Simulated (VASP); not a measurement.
Method: PBE GGA with spin-orbit coupling, VASP's PBE PAW potentials (set 64) (plane waves; VASP).

Input for VASP

KPOINTS:
```
Automatic mesh
0
Gamma
11 11 6
0 0 0
```

File POSCAR:
```
Tc
1
    2.7431480000     0.0000000000     0.0000000000
   -1.3715740000     2.3756360000     0.0000000000
    0.0000000000     0.0000000000     4.4054480000
Tc
2
Direct
  0.3333330000   0.6666670000   0.2500000000
  0.6666670000   0.3333330000   0.7500000000
```

**INCAR**
```
# general
SYSTEM        = Tc
PREC          = Accurate
ENCUT         = 300   # plane-wave cut-off (eV)
LREAL         = .FALSE.
LASPH         = .TRUE.   # aspherical one-centre terms

# electronic loop
EDIFF         = 1E-6   # SCF stop (eV)
NELM          = 100
ALGO          = Normal   # blocked Davidson
LMAXMIX       = 4

# smearing
ISMEAR        = -1   # Fermi-Dirac
SIGMA         = 0.136   # width (eV)

# functional
GGA           = PE   # PBE
GGA_COMPAT    = .FALSE.

# spin
MAGMOM        = 6*0.0
LSORBIT       = .TRUE.
LNONCOLLINEAR = .TRUE.

# ions
ISIF          = 2

# output
LWAVE         = .FALSE.
LCHARG        = .FALSE.
LORBIT        = 11   # lm-projected
```

POTCAR, in this order: Tc_pv (PBE.64 set). Program: vasp_ncl.

What VASP printed:

**OUTCAR**
```
 ion  position               nearest neighbor table
   1  0.333  0.667  0.250-   2 2.71   2 2.71   2 2.71   2 2.71   2 2.71   2 2.71
   2  0.667  0.333  0.750-   1 2.71   1 2.71   1 2.71   1 2.71   1 2.71   1 2.71
  LATTYP: Found a hexagonal cell.
 ALAT       =     2.7431480000
 C/A-ratio  =     1.6059826156
 Subroutine PRICEL returns:
 Original cell was already a primitive cell.
 Subroutine GETGRP returns: Found 24 space group operations
The static configuration has the point symmetry D_3d.
 The point group associated with its full space group is D_6h.
The dynamic configuration has the point symmetry D_3d.
The overall configuration has the point symmetry D_3d.
 Subroutine INISYM returns: Found 24 space group operations
 Subroutine IBZKPT returns following result:
 Found     64 irreducible k-points:

 Following reciprocal coordinates:
            Coordinates               Weight
  0.000000  0.000000  0.000000      1.000000
  0.090909 -0.000000  0.000000      6.000000
  0.181818 -0.000000  0.000000      6.000000
  0.272727 -0.000000  0.000000      6.000000
  0.363636 -0.000000  0.000000      6.000000
  0.454545 -0.000000  0.000000      6.000000
...
```

**OSZICAR**
```
       N       E                     dE             d eps       ncg     rms          rms(c)
DAV:   1     0.272716018466E+03    0.27272E+03   -0.12085E+04  4826   0.106E+03
DAV:   2    -0.133582474546E+02   -0.28607E+03   -0.27775E+03  4852   0.395E+02
DAV:   3    -0.222917951460E+02   -0.89335E+01   -0.86818E+01  5232   0.820E+01
DAV:   4    -0.224041846865E+02   -0.11239E+00   -0.11189E+00  4728   0.864E+00
DAV:   5    -0.224057436917E+02   -0.15590E-02   -0.15585E-02  4884   0.896E-01    0.232E+01
DAV:   6    -0.211320342079E+02    0.12737E+01   -0.30050E+00  4470   0.173E+01    0.722E+00
DAV:   7    -0.209829069105E+02    0.14913E+00   -0.57036E-01  4962   0.673E+00    0.107E+00
DAV:   8    -0.209764406925E+02    0.64662E-02   -0.59152E-03  4676   0.716E-01    0.656E-01
DAV:   9    -0.209729137808E+02    0.35269E-02   -0.27201E-03  4572   0.544E-01    0.480E-02
DAV:  10    -0.209729259121E+02   -0.12131E-04   -0.50248E-05  4824   0.541E-02    0.125E-02
DAV:  11    -0.209729260442E+02   -0.13215E-06   -0.46619E-06  4016   0.184E-02
   1 F= -.20972926E+02 E0= -.20909166E+02  d E =-.127519E+00  mag=    -0.0000     0.0000    -0.0000
```

File OUTCAR:
```
------------------------ aborting loop because EDIFF is reached ----------------------------------------
  FORCE on cell =-STRESS in cart. coord.  units (eV):
  Direction    XX          YY          ZZ          XY          YZ          ZX
  --------------------------------------------------------------------------------------
  Total        0.1481565      0.1481565     -0.1861579     -0.0000000      0.0000000      0.0000000
  in kB        8.2682202      8.2682212    -10.3889803     -0.0000000      0.0000000      0.0000000
  external PRESSURE =       2.0491537 kB  Pullay stress =       0.0000000 kB
  volume of cell :       28.71
      direct lattice vectors                 reciprocal lattice vectors
     2.743148000  0.000000000  0.000000000     0.364544676  0.210469954  0.000000000
    -1.371574000  2.375636000  0.000000000     0.000000000  0.420939908  0.000000000
     0.000000000  0.000000000  4.405448000     0.000000000  0.000000000  0.226991670
 POSITION                                       TOTAL-FORCE (eV/Angst)
 -----------------------------------------------------------------------------------
     -0.00000      1.58376      1.10136        -0.000000     -0.000000     -0.000000
      1.37158      0.79188      3.30409         0.000000      0.000000      0.000000
 -----------------------------------------------------------------------------------
    total drift:                                0.000000     -0.000000      0.000000
  FREE ENERGIE OF THE ION-ELECTRON SYSTEM (eV)
  ---------------------------------------------------
  free  energy   TOTEN  =       -20.9729260442 eV

  energy  without entropy=      -20.8454067228  energy(sigma->0) =      -20.90916638

 total charge

# of ion       s       p       d       tot
------------------------------------------
    1        0.478   6.490   5.113  12.081
    2        0.478   6.490   5.113  12.081
--------------------------------------------------
tot          0.955  12.980  10.227  24.162

 magnetization (x)

# of ion       s       p       d       tot
------------------------------------------
    1        0.000  -0.000  -0.000  -0.000
    2       -0.000  -0.000   0.000  -0.000
--------------------------------------------------
tot          0.000  -0.000  -0.000  -0.000

 magnetization (y)

# of ion       s       p       d       tot
------------------------------------------
    1        0.000  -0.000   0.000   0.000
    2        0.000   0.000   0.000   0.000
--------------------------------------------------
tot          0.000  -0.000   0.000   0.000

 magnetization (z)

# of ion       s       p       d       tot
------------------------------------------
    1        0.000   0.000   0.000   0.000
    2        0.000   0.000   0.000   0.000
--------------------------------------------------
tot          0.000   0.000   0.000   0.000

 Ion:    1  E_soc:     -0.1967255

 Ion:    2  E_soc:     -0.1967255
```
(Selected blocks of OUTCAR.)

At this cut-off the stress carries a Pulay error, which pulls relaxed volumes low.

The structure comes from a computed database's Tc entry; how it stands against other phases isn't given here. The cell was not relaxed at this level. The run is one of a series of settings (GGA_COMPAT = .FALSE., LNONCOLLINEAR = .TRUE., LSORBIT = .TRUE., MAGMOM = 0.0 0.0 0.0 0.0 0.0 0.0, program vasp_ncl against the base run), some of them coarse on purpose.
